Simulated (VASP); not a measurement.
Output of a VASP run:

### OSZICAR
```
       N       E                     dE             d eps       ncg     rms          rms(c)
DAV:   1     0.825120408076E+02    0.82512E+02   -0.76243E+03   416   0.118E+03
DAV:   2    -0.180613708219E+01   -0.84318E+02   -0.82096E+02   421   0.281E+02
DAV:   3    -0.780459079633E+01   -0.59985E+01   -0.59626E+01   546   0.804E+01
DAV:   4    -0.794088094626E+01   -0.13629E+00   -0.13625E+00   494   0.130E+01
DAV:   5    -0.794652127217E+01   -0.56403E-02   -0.56395E-02   579   0.245E+00    0.301E+00
DAV:   6    -0.776757449871E+01    0.17895E+00   -0.19210E-01   501   0.201E+00    0.168E+00
DAV:   7    -0.771927006539E+01    0.48304E-01   -0.15166E-01   486   0.283E+00    0.422E-01
DAV:   8    -0.771990396953E+01   -0.63390E-03   -0.10090E-02   491   0.138E+00    0.141E-01
DAV:   9    -0.771997856449E+01   -0.74595E-04   -0.58173E-04   519   0.366E-01    0.238E-02
DAV:  10    -0.771998765449E+01   -0.90900E-05   -0.33164E-05   497   0.438E-02    0.853E-03
DAV:  11    -0.771999096860E+01   -0.33141E-05   -0.94973E-06   489   0.289E-02    0.330E-03
DAV:  12    -0.771999130551E+01   -0.33691E-06   -0.10895E-06   318   0.147E-02
   1 F= -.77199913E+01 E0= -.73257755E+01  d E =-.788432E+00
```

OUTCAR:
```
------------------------ aborting loop because EDIFF is reached ----------------------------------------
  FORCE on cell =-STRESS in cart. coord.  units (eV):
  Direction    XX          YY          ZZ          XY          YZ          ZX
  --------------------------------------------------------------------------------------
  Total        0.8902585      0.8902585      0.8902585     -0.0000000     -0.0000000     -0.0000000
  in kB       18.4691375     18.4691375     18.4691375     -0.0000000     -0.0000000     -0.0000000
  external PRESSURE =      18.4691375 kB  Pullay stress =       0.0000000 kB
  volume of cell :       77.23
      direct lattice vectors                 reciprocal lattice vectors
     0.000000000  3.380000000  3.380000000    -0.147928994  0.147928994  0.147928994
     3.380000000  0.000000000  3.380000000     0.147928994 -0.147928994  0.147928994
     3.380000000  3.380000000  0.000000000     0.147928994  0.147928994 -0.147928994
  FREE ENERGIE OF THE ION-ELECTRON SYSTEM (eV)
  ---------------------------------------------------
  free  energy   TOTEN  =        -7.7199913055 eV

  energy  without entropy=       -6.9315597745  energy(sigma->0) =       -7.32577554
```
(Selected blocks of OUTCAR.)

**POSCAR**
```
Mg2Sn
1
    0.0000000000     3.3800000000     3.3800000000
    3.3800000000     0.0000000000     3.3800000000
    3.3800000000     3.3800000000     0.0000000000
Mg Sn
2 1
Direct
  0.2500000000   0.2500000000   0.2500000000
  0.7500000000   0.7500000000   0.7500000000
  0.0000000000   0.0000000000   0.0000000000
```

**Question.** Reconstruct the remaining input files.

**Answer.** One answer among several that fit: the input of the run itself, PBE GGA, plane waves, VASP's PBE PAW potentials (set 64).

INCAR:
```
SYSTEM = Mg2Sn
PREC = Accurate
ENCUT = 400
EDIFF = 1E-6
NELM = 100
ALGO = Normal
LREAL = .FALSE.
LASPH = .TRUE.
ISMEAR = -1
SIGMA = 0.5
GGA = PE
LMAXMIX = 4
LWAVE = .FALSE.
LCHARG = .FALSE.
ISIF = 2
```

KPOINTS:
```
Automatic
0
G
 6 6 6
0 0 0
```

POTCAR, in this order: Mg Sn_d (PBE.64 set). Program: vasp_std.

The compound is Mg2Sn in the antifluorite structure. The cell was not relaxed at this level. The run is one of a series of settings (ISMEAR = -1, SIGMA = 0.5 against the base run), some of them coarse on purpose. VASP warned that the highest band is occupied, so more bands are needed.
